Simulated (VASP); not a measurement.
A convergence study with VASP on EuS (rock salt): a few settings are varied, all else stays as given below, so the limit is that of these other settings. The cell's lengths are 1 % over those of the tabulated start and one atom is moved, so it is off equilibrium.

```
CELL_PARAMETERS angstrom
      0.00000     3.01485     3.01485
      3.01485     0.00000     3.01485
      3.01485     3.01485     0.00000
ATOMIC_POSITIONS crystal
  Eu 0.00000 0.00000 0.00000
  S  0.48995 0.51005 0.51005
```

The numbers are results of PBE GGA, VASP's PBE PAW potentials (set 64) (plane waves; VASP 6.6.1), not measurements. The last row used: 550 eV cut-off, 7×7×7 Γ-centred mesh, Gaussian smearing of 0.050 eV, potentials Eu_2 S.

The 4f electrons are frozen in the core of the lanthanide potential, so 4f levels, which can set the real gap, and their magnetism are missing.

```tsv
setting	E (eV/atom)	pressure (GPa)	electronic steps
ALGO = Normal, EDIFF = 1E-2	-5.2910	-3.52	8
ALGO = Normal, EDIFF = 1E-3	-5.2913	-3.49	9
ALGO = Normal, EDIFF = 1E-4	-5.2915	-3.77	11
ALGO = Normal, EDIFF = 1E-5	-5.2915	-3.71	12
ALGO = Normal, EDIFF = 1E-6	-5.2915	-3.71	12
ALGO = Normal, EDIFF = 1E-7	-5.2915	-3.72	14
ALGO = Normal, EDIFF = 1E-8	-5.2915	-3.72	15
ALGO = Normal, EDIFF = 1E-9	-5.2915	-3.72	19
ALGO = Fast, EDIFF = 1E-2	-5.2927	-1.73	8
ALGO = Fast, EDIFF = 1E-3	-5.2914	-3.67	10
ALGO = Fast, EDIFF = 1E-4	-5.2915	-3.82	12
ALGO = Fast, EDIFF = 1E-5	-5.2915	-3.68	13
ALGO = Fast, EDIFF = 1E-6	-5.2915	-3.70	15
ALGO = Fast, EDIFF = 1E-7	-5.2915	-3.71	17
ALGO = Fast, EDIFF = 1E-8	-5.2915	-3.72	19
ALGO = Fast, EDIFF = 1E-9	-5.2915	-3.72	29
ALGO = All, EDIFF = 1E-2	-5.2907	-3.62	11
ALGO = All, EDIFF = 1E-3	-5.2914	-3.71	13
ALGO = All, EDIFF = 1E-4	-5.2915	-3.73	15
ALGO = All, EDIFF = 1E-5	-5.2915	-3.72	17
ALGO = All, EDIFF = 1E-6	-5.2915	-3.72	19
ALGO = All, EDIFF = 1E-7	-5.2915	-3.72	22
ALGO = All, EDIFF = 1E-8	-5.2915	-3.72	25
ALGO = All, EDIFF = 1E-9	-5.2915	-3.72	28
```

Left out are rungs that failed or repeat a setting and relaxations that didn't move; long series are thinned to 24 rows.

The compound is EuS in the rock salt structure. The cell was not relaxed at this level, it is distorted from the ideal structure.
